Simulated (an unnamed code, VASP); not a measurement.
**Cross-check of KWS3 between VASP and the unnamed code**

Wanted: the spread between two codes on one cell, functional and k mesh. The cell is generated by rule, not measured, and may not be a known phase. The cell is taken from a series of runs on this material, whose earlier steps may have relaxed, scaled, displaced or heated it; both programs get it as it stands.

Method: plane waves, with VASP 6.6.1 beside it; PBE, in the unnamed code.

The structure was built from a prototype and need not be the compound's stable phase.

## 1. The starting structure

Symmetry: Pm-3m, No. 221, cubic system. The conventional cell has a = 4.980 Å, b = 4.980 Å, c = 4.980 Å, α = 90.00°, β = 90.00°, γ = 90.00°. Nearest to K lie 12 S at 3.52 Å. W has 6 S at 2.49 Å nearest. Nearest to S lie 2 W at 2.49 Å and 4 K at 3.52 Å. Farther neighbours and most contacts between anions are not listed.

Coordinates:

```xyz
5
Lattice="4.9797 0.0000 0.0000 0.0000 4.9797 0.0000 0.0000 0.0000 4.9797" Properties=species:S:1:pos:R:3 pbc="T T T"
K     0.0000    0.0000    0.0000
W     2.4899    2.4899    2.4899
S     2.4899    2.4899    0.0000
S     2.4899    0.0000    2.4899
S     0.0000    2.4899    2.4899
```

## 2. VASP: relaxation of cell and atoms, PBE

The relaxed volume is the usual yardstick between codes: in a stiff, nearly cubic crystal its relative difference is about their pressure difference at one cell divided by the bulk modulus.

Lines of VASP's logs that name or quote its potential files are left out.

INCAR reads:

```
ALGO     = Normal         # electronic algorithm
EDIFF    = 1E-7           # SCF threshold, eV
EDIFFG   = -0.01          # ionic threshold
ENCUT    = 600            # plane-wave cutoff, eV
GGA      = PE             # functional
IBRION   = 2              # ionic algorithm
ISIF     = 3              # what is computed and relaxed
ISMEAR   = -1             # smearing method
LASPH    = T              # aspherical terms in the spheres
LCHARG   = F              # write CHGCAR
LREAL    = F              # projectors in reciprocal space
LWAVE    = F              # write WAVECAR
NELM     = 60             # most SCF steps
NSW      = 100            # ionic steps
PREC     = Accurate       # precision mode
SIGMA    = 0.02           # smearing width, eV
```

POSCAR reads:

```
KWS3
1.0
    4.9797000000      0.0000000000      0.0000000000
    0.0000000000      4.9797000000      0.0000000000
    0.0000000000      0.0000000000      4.9797000000
K W S
1 1 3
Direct
    0.0000000000      0.0000000000      0.0000000000
    0.5000000000      0.5000000000      0.5000000000
    0.5000000000      0.5000000000      0.0000000000
    0.5000000000      0.0000000000      0.5000000000
    0.0000000000      0.5000000000      0.5000000000
```

KPOINTS reads:

```
k-points
0
Gamma
  4 4 4
```

Potentials, in the order of the species: K_sv, W_sv and S (PBE family, release 64).

Launch:

```console
$ mpirun -np 1 vasp_std > vasp.out
```

Numbers of over 12 decimals in the logs are rounded to 6 here.

The log of the run:

```text
[banner, memory and clock lines left out]
POSCAR found type information on POSCAR K W S
 POSCAR found :  3 types and       5 ions
 LDA part: xc-table for (Slater+PW92), standard interpolation
 POSCAR, INCAR and KPOINTS ok, starting setup
 FFT: planning ... GRIDC
 FFT: planning ... GRID_SOFT
 FFT: planning ... GRID
 WAVECAR not read
 entering main loop
N       E                     dE             d eps       ncg     rms          rms(c)
DAV:   1     0.353880091736E+03    0.35388E+03   -0.22764E+04   536   0.176E+03
DAV:   2    -0.347717252242E+01   -0.35736E+03   -0.35405E+03   568   0.407E+02
DAV:   3    -0.321893518456E+02   -0.28712E+02   -0.28414E+02   720   0.967E+01
DAV:   4    -0.328362701838E+02   -0.64692E+00   -0.64205E+00   656   0.147E+01
DAV:   5    -0.328564277733E+02   -0.20158E-01   -0.20053E-01   776   0.211E+00    0.187E+01
DAV:   6    -0.292659345942E+02    0.35905E+01   -0.30886E+01   488   0.260E+01    0.892E+00
DAV:   7    -0.288407827930E+02    0.42515E+00   -0.91459E+00   488   0.134E+01    0.614E+00
DAV:   8    -0.286346802538E+02    0.20610E+00   -0.19519E+00   496   0.722E+00    0.150E+00
DAV:   9    -0.285932599225E+02    0.41420E-01   -0.16895E-01   560   0.226E+00    0.416E-01
DAV:  10    -0.285955628385E+02   -0.23029E-02   -0.31394E-02   568   0.927E-01    0.352E-01
DAV:  11    -0.285938898196E+02    0.16730E-02   -0.12310E-02   536   0.586E-01    0.734E-02
DAV:  12    -0.285939372631E+02   -0.47443E-04   -0.11468E-03   608   0.183E-01    0.526E-02
DAV:  13    -0.285939268576E+02    0.10405E-04   -0.84578E-05   720   0.548E-02    0.278E-02
DAV:  14    -0.285939229599E+02    0.38978E-05   -0.42112E-05   568   0.406E-02    0.531E-03
DAV:  15    -0.285939234617E+02   -0.50179E-06   -0.22091E-06   600   0.936E-03    0.209E-03
DAV:  16    -0.285939235133E+02   -0.51603E-07   -0.27138E-07   528   0.306E-03
   1 F= -.28593924E+02 E0= -.28583016E+02  d E =-.285939E+02
       N       E                     dE             d eps       ncg     rms          rms(c)
DAV:   1    -0.385038510875E+02   -0.99099E+01   -0.24123E+02   496   0.138E+02    0.357E+01
DAV:   2    -0.305770228964E+02    0.79268E+01   -0.21741E+01   480   0.401E+01    0.911E+00
DAV:   3    -0.290047478924E+02    0.15723E+01   -0.40165E+00   656   0.123E+01    0.482E+00
DAV:   4    -0.288629894746E+02    0.14176E+00   -0.39278E-01   704   0.449E+00    0.448E+00
DAV:   5    -0.288566890006E+02    0.63005E-02   -0.16037E-01   680   0.214E+00    0.112E+00
DAV:   6    -0.288522667884E+02    0.44222E-02   -0.43707E-02   624   0.151E+00    0.227E-01
DAV:   7    -0.288521949635E+02    0.71825E-04   -0.19729E-03   696   0.337E-01    0.105E-01
DAV:   8    -0.288521963718E+02   -0.14084E-05   -0.20579E-04   592   0.102E-01    0.410E-02
DAV:   9    -0.288521891348E+02    0.72370E-05   -0.19320E-05   568   0.326E-02    0.206E-02
DAV:  10    -0.288521913659E+02   -0.22310E-05   -0.36957E-06   608   0.146E-02    0.391E-03
DAV:  11    -0.288521916257E+02   -0.25986E-06   -0.47174E-07   512   0.449E-03    0.263E-03
DAV:  12    -0.288521914999E+02    0.12579E-06   -0.10321E-07   240   0.250E-03    0.926E-04
DAV:  13    -0.288521914457E+02    0.54257E-07   -0.22808E-08   240   0.896E-04
   2 F= -.28852191E+02 E0= -.28841386E+02  d E =-.258268E+00
       N       E                     dE             d eps       ncg     rms          rms(c)
DAV:   1    -0.303501251957E+02   -0.14979E+01   -0.32059E+01   504   0.539E+01    0.113E+01
DAV:   2    -0.295528936570E+02    0.79723E+00   -0.94863E+00   488   0.205E+01    0.427E+00
DAV:   3    -0.290698935326E+02    0.48300E+00   -0.14762E+00   496   0.629E+00    0.218E+00
DAV:   4    -0.290039985874E+02    0.65895E-01   -0.29788E-01   584   0.338E+00    0.146E+00
DAV:   5    -0.290064094402E+02   -0.24109E-02   -0.62895E-02   560   0.141E+00    0.736E-01
DAV:   6    -0.290017992471E+02    0.46102E-02   -0.35961E-02   584   0.928E-01    0.177E-01
DAV:   7    -0.290016983057E+02    0.10094E-03   -0.18787E-03   624   0.256E-01    0.635E-02
DAV:   8    -0.290017071663E+02   -0.88606E-05   -0.72064E-05   536   0.560E-02    0.360E-02
DAV:   9    -0.290016990510E+02    0.81153E-05   -0.11768E-05   584   0.216E-02    0.159E-02
DAV:  10    -0.290016963221E+02    0.27289E-05   -0.67733E-06   520   0.140E-02    0.226E-03
DAV:  11    -0.290016967700E+02   -0.44797E-06   -0.71120E-07   528   0.413E-03    0.283E-03
DAV:  12    -0.290016971118E+02   -0.34173E-06   -0.10584E-07   240   0.177E-03    0.101E-03
DAV:  13    -0.290016970844E+02    0.27386E-07   -0.51191E-08   240   0.131E-03
   3 F= -.29001697E+02 E0= -.28990759E+02  d E =-.407774E+00
[... lines that VASP prints between these steps are left out, but for these:]
 reached required accuracy - stopping structural energy minimisation
```

Parts of OUTCAR (step 2):

```text
 ion  position               nearest neighbor table
   1  0.000  0.000  0.000-
   2  0.500  0.500  0.500-   3 2.49   4 2.49   5 2.49   3 2.49   4 2.49   5 2.49
   3  0.500  0.500  0.000-   2 2.49   2 2.49
   4  0.500  0.000  0.500-   2 2.49   2 2.49
   5  0.000  0.500  0.500-   2 2.49   2 2.49

----------------------------------------------------------------------------------------

  volume of cell :     123.4837

  direct lattice vectors                    reciprocal lattice vectors
     4.979700000  0.000000000  0.000000000     0.200815310  0.000000000  0.000000000
     0.000000000  4.979700000  0.000000000     0.000000000  0.200815310  0.000000000
     0.000000000  0.000000000  4.979700000     0.000000000  0.000000000  0.200815310

 Following reciprocal coordinates:
            Coordinates               Weight
  0.000000  0.000000  0.000000      1.000000
  0.250000  0.000000  0.000000      6.000000
  0.500000  0.000000  0.000000      3.000000
  0.250000  0.250000  0.000000     12.000000
  0.500000  0.250000  0.000000     12.000000
  0.500000  0.500000  0.000000      3.000000
  0.250000  0.250000  0.250000      8.000000
  0.500000  0.250000  0.250000     12.000000
  0.500000  0.500000  0.250000      6.000000
  0.500000  0.500000  0.500000      1.000000
   k-points           NKPTS =     10   k-points in BZ     NKDIM =     10   number of bands    NBANDS=     24
   number of dos      NEDOS =    301   number of ions     NIONS =      5
   total plane-waves  NPLWV =  64000
   dimension x,y,z NGX =    40 NGY =   40 NGZ =   40
   dimension x,y,z NGXF=    80 NGYF=   80 NGZF=   80
   ions per type =               1   1   3
   NGX,Y,Z   is equivalent  to a cutoff of  13.35, 13.35, 13.35 a.u.
   NGXF,Y,Z  is equivalent  to a cutoff of  26.71, 26.71, 26.71 a.u.
 SYSTEM =  unknown system
[...]
14       0.1348      2.00000
     15       1.3329      2.00000
     16       1.3329      2.00000
     17       2.0474      2.00000
     18       2.4359      2.00000
     19       2.6157      2.00000
     20       3.1156      2.00000
     21       3.1156      2.00000
     22       4.6122      0.40617
     23       4.6122      0.40617
     24       4.9346      0.00000

 k-point     3 :       0.5000    0.0000    0.0000
  band No.  band energies     occupation
      1     -71.2198      2.00000
      2     -35.3706      2.00000
      3     -35.3656      2.00000
      4     -35.3656      2.00000
      5     -25.3680      2.00000
      6      -9.6353      2.00000
      7      -8.8771      2.00000
      8      -8.8771      2.00000
      9      -8.4836      2.00000
     10      -8.1785      2.00000
     11      -8.0974      2.00000
     12      -1.8336      2.00000
     13       0.4045      2.00000
     14       0.4045      2.00000
     15       0.6002      2.00000
     16       0.6002      2.00000
     17       1.4584      2.00000
     18       2.1805      2.00000
     19       2.6430      2.00000
     20       3.0935      2.00000
     21       3.0935      2.00000
     22       4.9559      0.00000
     23       5.6376      0.00000
     24       5.6376      0.00000

 k-point     4 :       0.2500    0.2500    0.0000
  band No.  band energies     occupation
      1     -71.2198      2.00000
      2     -35.3681      2.00000
      3     -35.3681      2.00000
      4     -35.3656      2.00000
      5     -25.3680      2.00000
      6      -9.4946      2.00000
      7      -8.9958      2.00000
      8      -8.8769      2.00000
      9      -8.6383      2.00000
     10      -8.1572      2.00000
     11      -8.0172      2.00000
     12      -1.1484      2.00000
     13      -0.6293      2.00000
     14       0.2048      2.00000
     15       0.2230      2.00000
     16       1.1014      2.00000
     17       1.7413      2.00000
     18       2.1877      2.00000
     19       2.3038      2.00000
     20       3.1746      2.00000
     21       4.5911      0.84417
     22       4.6024      0.58696
     23       4.7258      0.00174
     24       5.4580      0.00000

 k-point     5 :       0.5000    0.2500    0.0000
  band No.  band energies     occupation
      1     -71.2198      2.00000
      2     -35.3705      2.00000
      3     -35.3680      2.00000
      4     -35.3656      2.00000
      5     -25.3673      2.00000
      6      -9.4106      2.00000
      7      -8.9864      2.00000
      8      -8.8723      2.00000
      9      -8.5383      2.00000
     10      -8.0697      2.00000
     11      -7.9613      2.00000
     12      -1.9480      2.00000
     13      -0.7055      2.00000
     14      -0.3969      2.00000
     15       0.4478      2.00000
     16       0.5662      2.00000
     17       1.5785      2.00000
     18       1.8883      2.00000
     19       2.2879      2.00000
     20       3.2639      2.00000
     21       4.5831      1.04367
     22       5.5048      0.00000
     23       5.5559      0.00000
     24       5.6121      0.00000

------------------------ aborting loop because EDIFF is reached ----------------------------------------

  FORCE on cell =-STRESS in cart. coord.  units (eV):
  Direction    XX          YY          ZZ          XY          YZ          ZX
  --------------------------------------------------------------------------------------
  augment    23.33235    23.33235    23.33235     0.00000     0.00000    -0.00000
  -------------------------------------------------------------------------------------
  Total       -0.0299728     -0.0299728     -0.0299728      0.0000000      0.0000000     -0.0000000
  in kB       -0.4389921     -0.4389921     -0.4389921      0.0000000      0.0000000     -0.0000000
  external PRESSURE =      -0.4389921 kB  Pullay stress =       0.0000000 kB

 VOLUME and BASIS-vectors are now :
 -----------------------------------------------------------------------------
  energy-cutoff  :      600.00
  volume of cell :      109.39
      direct lattice vectors                 reciprocal lattice vectors
     4.782562381 -0.000000000 -0.000000000     0.209092934  0.000000000  0.000000000
     0.000000000  4.782562381 -0.000000000     0.000000000  0.209092934  0.000000000
    -0.000000000  0.000000000  4.782562381     0.000000000  0.000000000  0.209092934

 POSITION                                       TOTAL-FORCE (eV/Angst)
 -----------------------------------------------------------------------------------
      0.00000      0.00000      0.00000         0.000000      0.000000      0.000000
      2.39128      2.39128      2.39128         0.000000      0.000000      0.000000
      2.39128      2.39128     -0.00000        -0.000000      0.000000      0.000000
      2.39128     -0.00000      2.39128        -0.000000      0.000000      0.000000
     -0.00000      2.39128      2.39128        -0.000000      0.000000      0.000000
 -----------------------------------------------------------------------------------
    total drift:                                0.000000      0.000000     -0.000000

  FREE ENERGIE OF THE ION-ELECTRON SYSTEM (eV)
  ---------------------------------------------------
  free  energy   TOTEN  =       -29.0016970844 eV

  energy  without entropy=      -28.9798217816  energy(sigma->0) =      -28.99075943

 reached required accuracy - stopping structural energy minimisation

[... 5 further parts left out ...]
```

(Part 1 of 2 ends here.)

[Lines on the potential files, build, host, timing and source positions are cut from VASP's logs without a mark.]

[Logs are printed without paths, hosts, clocks, repeated set-up lines and the standing remarks that a program may print on its own settings, such as how far it seeks lower states.]

[Hosts, paths, dates, database ids (printed as entryN), source tags and the programs' standing remarks are cut or masked in the printed files.]

[VASP runs that did not converge can be left out without a line of their own.]
